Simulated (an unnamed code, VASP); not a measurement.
# Ta2NF2 in two plane-wave programs

Wanted: the spread between two codes on one cell, functional and k mesh. The cell is taken from a series of runs on this material, whose earlier steps may have relaxed, scaled, displaced or heated it; both programs get it as it stands.

Method: plane waves, with VASP 6.6.1 beside it; single point at PBEsol, in the unnamed code.

### 1. Set-up

The cell holds 5 atoms: 1 N, 2 Ta and 2 F. Cell: a = 3.100 Å, b = 3.100 Å, c = 20.000 Å, α = 90.0°, β = 90.0°, γ = 120.0°. Vacuum lies along c.

Structure file:

```
N Ta F
1.0
     3.10000    0.00000    0.00000
    -1.55000    2.68468    0.00000
     0.00000    0.00000   20.00000
N Ta F
1 2 2
Cartesian
  0.0000 0.0000 10.0000
  0.0000 1.7898 11.2000
  1.5500 0.8949 8.8000
  1.5500 0.8949 12.3500
  0.0000 1.7898 7.6500
```

### 2. VASP: single point, PBEsol

With cell and atoms fixed, the geometry can't cause a difference; cores, projectors, grids and the points listed under the comparison can.

Lines of VASP's logs that name or quote its potential files are left out.

INCAR

```
SYSTEM = Ta2NF2
PREC = Accurate
ENCUT = 520
EDIFF = 1E-06
NELM = 120
ISMEAR = 0
SIGMA = 0.1
LREAL = .FALSE.
ALGO = Normal
GGA = PS
NBANDS = 26
LASPH = .TRUE.
LORBIT = 11
LWAVE = .FALSE.
LCHARG = .FALSE.
ISIF = 2
LDIPOL = .TRUE.
IDIPOL = 3
DIPOL = 0.5 0.5 0.5
LVHAR = .TRUE.
GGA_COMPAT = .FALSE.
NELMDL = -8
KPAR = 2
```

POSCAR

```
Ta2NF2
1.0
    3.1000000000      0.0000000000      0.0000000000
   -1.5500000000      2.6846800000      0.0000000000
    0.0000000000      0.0000000000     20.0000000000
N Ta F
1 2 2
Direct
    0.0000000000      0.0000000000      0.5000000000
    0.3333333333      0.6666666667      0.5600000000
    0.6666666667      0.3333333333      0.4400000000
    0.6666666667      0.3333333333      0.6175000000
    0.3333333333      0.6666666667      0.3825000000
```

KPOINTS

```
Automatic mesh
0
Gamma
6 6 1
0 0 0
```

The projector-augmented-wave data sets are N, Ta_pv and F (PBE family, release 64).

Launch:

```console
mpirun -np 2 vasp_std
```

Numbers of over 12 decimals in the logs are rounded to 6 here.

Log:

```text
[banner, memory and clock lines left out]
running    2 mpi-ranks, on    1 nodes
 distrk:  each k-point on    1 cores,    2 groups
 distr:  one band on    1 cores,    1 groups

 POSCAR found type information on POSCAR N TaF
 POSCAR found :  3 types and       5 ions
|                                                                             |
|               ----> ADVICE to this user running VASP <----                  |
|                                                                             |
|     You enforced a specific xc type in the INCAR file but a different       |
|     [... a line on the potential file left out ...]
|     I HOPE YOU KNOW WHAT YOU ARE DOING!                                     |
|                                                                             |

 LDA part: xc-table for (Slater+PW92), standard interpolation
 POSCAR, INCAR and KPOINTS ok, starting setup
 FFT: planning ... GRIDC
 FFT: planning ... GRID_SOFT
 FFT: planning ... GRID
 WAVECAR not read
 entering main loop
       N       E                     dE             d eps       ncg     rms          rms(c)
DAV:   1     0.395363820085E+03    0.39536E+03   -0.22299E+04   420   0.137E+03
DAV:   2    -0.160684083773E+02   -0.41143E+03   -0.40522E+03   440   0.382E+02
DAV:   3    -0.484944242948E+02   -0.32426E+02   -0.31959E+02   454   0.105E+02
DAV:   4    -0.494263644682E+02   -0.93194E+00   -0.90244E+00   494   0.166E+01
DAV:   5    -0.494507548582E+02   -0.24390E-01   -0.23985E-01   472   0.226E+00
DAV:   6    -0.494521472542E+02   -0.13924E-02   -0.13824E-02   496   0.399E-01
DAV:   7    -0.494522281035E+02   -0.80849E-04   -0.80198E-04   464   0.740E-02
DAV:   8    -0.494522344167E+02   -0.63132E-05   -0.62712E-05   448   0.154E-02    0.334E+01
DAV:   9    -0.444720709971E+02    0.49802E+01   -0.34688E+01   486   0.355E+01    0.153E+01
DAV:  10    -0.442917893267E+02    0.18028E+00   -0.19232E+00   432   0.812E+00    0.698E+00
DAV:  11    -0.442385771128E+02    0.53212E-01   -0.23669E-01   480   0.288E+00    0.686E-01
DAV:  12    -0.442324828245E+02    0.60943E-02   -0.62091E-02   448   0.103E+00    0.269E-01
DAV:  13    -0.442316725090E+02    0.81032E-03   -0.11266E-02   472   0.581E-01    0.149E-01
DAV:  14    -0.442311160598E+02    0.55645E-03   -0.26140E-03   496   0.274E-01    0.520E-02
[...]
DAV:  18    -0.442326892433E+02   -0.64822E-04   -0.25916E-05   432   0.180E-02    0.511E-03
DAV:  19    -0.442327567987E+02   -0.67555E-04   -0.95440E-06   382   0.120E-02    0.324E-03
DAV:  20    -0.442327675014E+02   -0.10703E-04   -0.43316E-06   302   0.357E-03    0.119E-03
DAV:  21    -0.442327784122E+02   -0.10911E-04   -0.56893E-06   310   0.400E-03    0.106E-03
DAV:  22    -0.442327884176E+02   -0.10005E-04   -0.10357E-06   302   0.308E-03    0.701E-04
DAV:  23    -0.442327917296E+02   -0.33121E-05   -0.42911E-07   294   0.144E-03    0.624E-04
DAV:  24    -0.442327977371E+02   -0.60075E-05   -0.59469E-07   252   0.176E-03    0.268E-04
DAV:  25    -0.442327982406E+02   -0.50348E-06   -0.91338E-08   266   0.674E-04
   1 F= -.44232798E+02 E0= -.44222877E+02  d E =-.198421E-01
```

Parts of OUTCAR (step 2):

```text
ion  position               nearest neighbor table
   1  0.000  0.000  0.500-   2 2.15   3 2.15   3 2.15   2 2.15   3 2.15   2 2.15
   2  0.333  0.667  0.560-   4 2.13   4 2.13   4 2.13   1 2.15   1 2.15   1 2.15   3 2.99   3 2.99
                             3 2.99
   3  0.667  0.333  0.440-   5 2.13   5 2.13   5 2.13   1 2.15   1 2.15   1 2.15   2 2.99   2 2.99
                             2 2.99
   4  0.667  0.333  0.617-   2 2.13   2 2.13   2 2.13
   5  0.333  0.667  0.383-   3 2.13   3 2.13   3 2.13

  LATTYP: Found a hexagonal cell.
 ALAT       =     3.1000000000
 C/A-ratio  =     6.4516129032

 Subroutine GETGRP returns: Found 12 space group operations
 (whereof 12 operations were pure point group operations)

The static configuration has the point symmetry D_3d.

 Found      7 irreducible k-points:

   k-points           NKPTS =      7   k-points in BZ     NKDIM =      7   number of bands    NBANDS=     26

   dimension x,y,z NGX =    24 NGY =   24 NGZ =  150
   dimension x,y,z NGXF=    48 NGYF=   48 NGZF=  300

   ENCUT  =  520.0 eV  38.22 Ry    6.18 a.u.   5.76  5.76 37.19*2*pi/ulx,y,z

   NELECT =      41.0000    total number of electrons

 k-points in reciprocal lattice and weights: Automatic mesh
   0.00000000  0.00000000  0.00000000       0.028
   0.16666667  0.00000000  0.00000000       0.167
   0.33333333  0.00000000  0.00000000       0.167
   0.50000000  0.00000000  0.00000000       0.083
   0.16666667  0.16666667  0.00000000       0.167
   0.33333333  0.16666667  0.00000000       0.333
   0.33333333  0.33333333  0.00000000       0.056

 dipolmoment           0.000000      0.000000     -0.000000 electrons x Angstroem

 average (electrostatic) potential at core
       1 -70.4280       2 -43.3680       3 -43.3680       4 -83.0763       5 -83.0763

 E-fermi :   1.0898

 k-point     1 :       0.0000    0.0000    0.0000
  band No.  band energies     occupation
    ...
     19      -0.9073      2.00000
     20      -0.9073      2.00000
     21      -0.6268      2.00000
     22       0.6860      2.00000
     23       0.9303      1.97592
     24       1.6146      0.00000
     25       1.6146      0.00000
     26       2.1859      0.00000

 k-point     2 :       0.1667    0.0000    0.0000
  band No.  band energies     occupation
    ...
     18      -5.6764      2.00000
     19      -1.7805      2.00000
     20      -0.2846      2.00000
     21      -0.2011      2.00000
     22       1.0491      1.43532
     23       1.3344      0.00054
     24       1.8004      0.00000
     25       2.0418      0.00000
     26       2.2185      0.00000

 k-point     3 :       0.3333    0.0000    0.0000
  band No.  band energies     occupation
    ...
     17      -6.2404      2.00000
     18      -5.8133      2.00000
     19      -2.9642      2.00000
     20       0.7162      2.00000
     21       1.1070      0.80821
     22       1.4430      0.00000
     23       2.3629      0.00000
     24       2.7175      0.00000
     25       3.0142      0.00000
     26       3.3712      0.00000

  Total        4.9197583      4.9197629      2.0335657      0.0000000      0.0000000     -0.0000000
  in kB       47.3554683     47.3555123     19.5742246      0.0000000      0.0000000     -0.0000000
  external PRESSURE =      38.0950684 kB  Pullay stress =       0.0000000 kB

  energy-cutoff  :      520.00
  volume of cell :      166.45
      direct lattice vectors                 reciprocal lattice vectors
     3.100000000  0.000000000  0.000000000     0.322580645  0.186241936  0.000000000
    -1.550000000  2.684680000  0.000000000     0.000000000  0.372483871  0.000000000
     0.000000000  0.000000000 20.000000000     0.000000000  0.000000000  0.050000000

 POSITION                                       TOTAL-FORCE (eV/Angst)
 -----------------------------------------------------------------------------------
      0.00000      0.00000     10.00000        -0.000000      0.000000      0.000000
     -0.00000      1.78979     11.20000        -0.000000      0.000000     -4.436856
      1.55000      0.89489      8.80000        -0.000000     -0.000000      4.436856
      1.55000      0.89489     12.35000         0.000000      0.000000      2.726615
     -0.00000      1.78979      7.65000         0.000000     -0.000000     -2.726615
 -----------------------------------------------------------------------------------
    total drift:                                0.000000     -0.000000      0.000000

  FREE ENERGIE OF THE ION-ELECTRON SYSTEM (eV)
  ---------------------------------------------------
  free  energy   TOTEN  =       -44.2327982406 eV

  energy  without entropy=      -44.2129561061  energy(sigma->0) =      -44.22287717

 vacuum level on the upper side and lower side of the slab         3.608         3.608

 total charge
# of ion       s       p       d       tot
------------------------------------------
    1        1.223   2.538   0.000   3.761
    2        0.262   6.186   2.537   8.985
    3        0.262   6.186   2.537   8.985
    4        1.744   4.369   0.000   6.113
    5        1.744   4.369   0.000   6.113
--------------------------------------------------
tot          5.235  23.648   5.075  33.958

[... 3 further parts left out ...]
```

This run has no spin polarisation. Its electron count is odd, so without a moment it is a metal by construction.

### 3. The unnamed code: single point, PBEsol

The unnamed code runs on its default PAW (the set named soft_2) files.

The same cell, functional, mesh and smearing now go to the unnamed code, which takes its cutoff from its data sets.

input.yaml

```yaml
crystal:
  lattice:
    - [3.1, 0.0, 0.0]
    - [-1.55, 2.68468, 0.0]
    - [0.0, 0.0, 20.0]
  atoms:
    - { symbol: "N", position: [0.0, 0.0, 0.5] }
    - { symbol: Ta, position: [0.333333, 0.666667, 0.56] }
    - { symbol: Ta, position: [0.666667, 0.333333, 0.44] }
    - { symbol: F, position: [0.666667, 0.333333, 0.6175] }
    - { symbol: F, position: [0.333333, 0.666667, 0.3825] }
  periodic: [true, true, false]
kpoints:
  mp_grid: { grid: [6, 6, 1] }
hamiltonian:
  xc: pbesol
scf:
  occupations: { method: gaussian, width: 0.1 }
output:
  forces: true
  stress: true
  eigenvalues: true
```

Launch:

```console
dft run input.yaml --threads 8 --pin off --max-ram 14336MiB --backend cpu --events-out ev --progress --plain --runs-dir out
```

Log:

```text
Warning: crystal.periodic: the lattice vector that does not repeat stood 0.000° off the slab's normal, 20.000 Å along it as the deck builds it. The run solves the slab on a vector along the normal, 33.200 Å long, with every atom where it was (on the deck's vector they left 15.30 Å outside them, and the widest stretch free of ions among them is 1.20 Å). A fractional position that the run reports is one of the run's ce [...]
Warning: the atoms were moved onto the symmetric positions of the space group found under crystal.symmetry.tolerance 1.0e-5 (fractional; no operation is sought that the atoms, as they stand in a round, miss by more than twice it, and no atom is moved by as much as it), and the run uses the moved positions. Before a round's move an operation carried an atom to 3.10e-6 Å from where it should land, the largest such dist [...]
crystal.periodic: the lattice vector that does not repeat stood 0.000° off the slab's normal, 20.000 Å along it as the deck builds it. The run solves the slab on a vector along the normal, 33.200 Å long, with every atom where it was (on the deck's vector they left 15.30 Å outside them, and the widest stretch free of ions among them is 1.20 Å). A fractional position that the run reports is one of the run's cell, which [...]
Engine: dft, aarch64-unknown-linux-gnu
Pseudopotentials: kind: paw
Pseudopotential: N, paw, valence charge 5, recommended cutoff 420 eV (normal), N.paw
Pseudopotential: Ta, paw, valence charge 13, recommended cutoff 420 eV (normal), Ta.paw
Pseudopotential: F, paw, valence charge 7, recommended cutoff 420 eV (normal), F.paw
Functional definition: PBEsol
  exchange = pbesol_x
  correlation = pbesol_c
Crystal: 5 atoms, lattice volume = 276.307 Å³
Basis set: ecut = 420 eV, 5403 PW (Γ), exchange–correlation on 48×48×450 points (8 copies of the dense FFT grid, shifted against one another)
Bands: 28, of which v1, the nominal top of the filled ones, is band 23 counted from 1 (22 counted from 0)
Symmetry: 12 space group operations
Space group: P-3m1 (ITA 164), of the structure as read, at distance tolerance 6.5e-5 Å
k-points: 7 of 36
Non-local potential: N, projectors of the file, l = 0: 2, l = 1: 2, l = 2: 1
Non-local potential: Ta, projectors of the file, l = 0: 3, l = 1: 2, l = 2: 2, l = 3: 1
Non-local potential: F, projectors of the file, l = 0: 2, l = 1: 2, l = 2: 1
PAW form: soft (Blöchl's): semilocal exchange-correlation on the pseudo side does not see the compensation charge
PAW frozen core: N, regenerated for the run's functional, and the local potential with it (the file was generated under x = pbe(κ = 0.804, μ = 0.219515), c = pbe(β = 0.066725))
PAW frozen core: Ta, regenerated for the run's functional, and the local potential with it (the file was generated under x = pbe(κ = 0.804, μ = 0.219515), c = pbe(β = 0.066725))
PAW frozen core: F, regenerated for the run's functional, and the local potential with it (the file was generated under x = pbe(κ = 0.804, μ = 0.219515), c = pbe(β = 0.066725))
PAW one-centre angular grid: N, 110 points (default); XC on 64 Gauss nodes
PAW one-centre angular grid: Ta, 590 points (default); XC on 64 Gauss nodes
PAW one-centre angular grid: F, 110 points (default); XC on 64 Gauss nodes
Initial density: superposition of atomic densities (neutral atoms: chi_scale 0, normalization atom), corrected by the library's trained network
Initial wavefunctions: pseudopotential atomic-orbital guess
Functional: x = pbesol(κ = 0.804, μ = 0.123457), c = pbesol(β = 0.046)
SCF iter   1: F=—  HF=-21593.473764 eV  |F-HF|=—  |Δ(HF+E_count)|=         —  Δρ=7.89e-3  dr2=1.84e-1  ethr=1.77e-3  ⟨swp⟩=11.9  Hψ=1440  notcnv=0
preconditioner: auto → LDOS  [insulator: Δε(μ)=0.145 eV  Ē_g=9.723 eV  σ=0.100 eV  W_gap=0.53  n_scr=20 (ndim 8)  ℏωp=11.2 eV  f_vac=0.775  D(μ)=4.39/eV (n_scr^D=16)  ε∞_Penn≈2.3  β→1.0]
SCF iter   2: F=—  HF=-21593.438118 eV  |F-HF|=—  |Δ(HF+E_count)|=   3.56e-2  Δρ=3.40e-3  dr2=2.75e-2  ethr=4.09e-4  ⟨swp⟩=3.1  Hψ=488  notcnv=0  defer=4
SCF iter   3: F=—  HF=-21593.437440 eV  |F-HF|=—  |Δ(HF+E_count)|=   6.78e-4  Δρ=1.54e-3  dr2=9.06e-3  ethr=6.10e-5  ⟨swp⟩=3.6  Hψ=460  notcnv=0  defer=4
SCF iter   4: F=—  HF=-21593.436918 eV  |F-HF|=—  |Δ(HF+E_count)|=   5.22e-4  Δρ=6.43e-4  dr2=2.77e-3  ethr=2.01e-5  ⟨swp⟩=2.7  Hψ=321  notcnv=0  defer=4
SCF iter   5: F=—  HF=-21593.436534 eV  |F-HF|=—  |Δ(HF+E_count)|=   3.84e-4  Δρ=1.69e-4  dr2=1.80e-4  ethr=6.16e-6  ⟨swp⟩=3.3  Hψ=371  notcnv=0  defer=4
SCF iter   6: F=—  HF=-21593.436523 eV  |F-HF|=—  |Δ(HF+E_count)|=   1.10e-5  Δρ=2.91e-5  dr2=1.02e-5  ethr=4.00e-7  ⟨swp⟩=3.4  Hψ=413  notcnv=0  defer=4
SCF iter   7: F=—  HF=-21593.436530 eV  |F-HF|=—  |Δ(HF+E_count)|=   6.81e-6  Δρ=1.21e-5  dr2=4.98e-7  ethr=2.27e-8  ⟨swp⟩=3.7  Hψ=419  notcnv=0  defer=4
SCF iter   8: F=-21593.436531 eV  HF=-21593.436531 eV  |F-HF|=5.00e-8  |Δ(HF+E_count)|=   9.41e-7  Δρ=3.59e-6  dr2=4.86e-8  ethr=2.22e-10  ⟨swp⟩=18.3  Hψ=1495  notcnv=0
SCF 1 converged in 8 iterations: F = -21593.436531 eV  dr2 = 4.86e-8
  greatest PAW one-centre occupation: 1.000 electrons in one spin orbital (limit 2), on the Ta atom at site 2 (counted from 0), in its partial waves of l = 0
SCF converged after 8 iterations
Free energy (F): -21593.436531 eV
Harris-Foulkes:  -21593.436531 eV  (|F-HF|=5.00e-8)
Internal energy: -21593.416815 eV  (E = F + TS)
E sigma→0 (E₀):  -21593.426673 eV
Entropy (-TS):   -0.019716 eV (-3.943 meV/atom)
Fermi energy:    -2.492341 eV
--- Per-component energies (eV) ---
  E_band       = -1153.570334
  E_kinetic    = 1288.606286
  E_local      = -142990.038335  (includes V_loc(G=0)·N_el)
  E_nonlocal   = 229.341937
  E_hartree    = 70695.546431
  E_xc         = -652.912156
  E_vxc        = -689.389271  (∫ρ·V_xc dr)
  E_paw        = -17056.607083  (= ΣΔE_a)
  E_vpaw       = -383.184035  (= ΣTr[D̂ρ^β])
  E_aug_tail   = 0.004630  (compensation charges beyond the density's cutoff)
  E_ewald      = 66892.101197
  E_core_change = 0.540277  (= ΣΔE_core)
  E_smearing   = -0.019716  (= −TS)
  E_closure    = -0.000000  (closes the sum)
  Σ components = -21593.436531   (vs F -21593.436531, Δ=0.00e0)
--- Forces (eV/Å), atoms counted from 1 ---
  atom   1  N     -0.00000000    -0.00000000     0.00000000
  atom   2  Ta     0.00000000    -0.00000000    -4.44612704
  atom   3  Ta     0.00000000     0.00000000     4.44612704
  atom   4  F      0.00000000     0.00000000     2.67047848
  atom   5  F     -0.00000000     0.00000000    -2.67047848
  max |Σ_I F_I| component: 9.25e-18 eV/Å
--- 2D stress c σ (N/m, compression-positive) ---
        8.893378       0.000000       0.000000
        0.000000       8.893378       0.000000
        0.000000       0.000000       0.000000
  P = ½ c Tr σ = 8.8934 N/m
--- Band table (eV; the first three rows and the last of 7) ---
  k-point 0: bands = [... 19 lower, -9.0276, -4.4757, -4.4757, -4.2019, -2.9060, -2.6614, -1.9622, -1.9622, ... 1 higher]
  k-point 1: bands = [... 19 lower, -9.2507, -5.3512, -3.8598, -3.7706, -2.5355, -2.2467, -1.7808, -1.5334, ... 1 higher]
  k-point 2: bands = [... 19 lower, -9.3889, -6.5355, -2.8657, -2.4723, -2.1287, -1.2107, -0.8688, -0.5556, ... 1 higher]
  k-point 6: bands = [... 19 lower, -9.9599, -4.0291, -3.4143, -3.4143, -1.8144, -1.1123, -1.1123, 0.8101, ... 1 higher]
```

It took 0.9 s on 8 threads of Arm Neoverse V2, shared host; peak memory 0.64 GiB.

The column dr2 measures how far the density is from self-consistency, as an energy; F and HF (Harris–Foulkes) agree once it is small.

### 4. Comparison

Known differences besides the potentials themselves: the unnamed code cuts the interaction across the vacuum, VASP repeats the sheet with a dipole correction; the data sets differ in valence electrons: 45 a cell in the unnamed code, 41 in VASP; the data sets hold 45 valence electrons in the unnamed code (default PAW (the set named soft_2) files) and 41 in VASP; the cutoff is 420 eV in the unnamed code and 520 eV in VASP; the unnamed code makes its cores anew for this functional, VASP keeps those of its PBE data sets. Total energies have different zeros and are not compared.

Forces (eV/Å; atoms numbered as in POSCAR):

| atom | unnamed code x, y, z | VASP x, y, z |
| --- | --- | --- |
| N1 | 0.000, 0.000, 0.000 | 0.000, 0.000, 0.000 |
| Ta2 | 0.000, 0.000, -4.446 | 0.000, 0.000, -4.437 |
| Ta3 | 0.000, 0.000, 4.446 | 0.000, 0.000, 4.437 |
| F4 | 0.000, 0.000, 2.670 | 0.000, 0.000, 2.727 |
| F5 | 0.000, 0.000, -2.670 | 0.000, 0.000, -2.727 |

The forces differ by 21 meV/Å r.m.s., which is 1.1 % of the r.m.s. force of 1.90 eV/Å (both taken over all components).

(Part 1 of 2 ends here.)

[Lines on the potential files, build, host, timing and source positions are cut from VASP's logs without a mark.]

[Logs are printed without paths, hosts, clocks, repeated set-up lines and the standing remarks that a program may print on its own settings, such as how far it seeks lower states.]

[Hosts, paths, dates, database ids (printed as entryN), source tags and the programs' standing remarks are cut or masked in the printed files.]
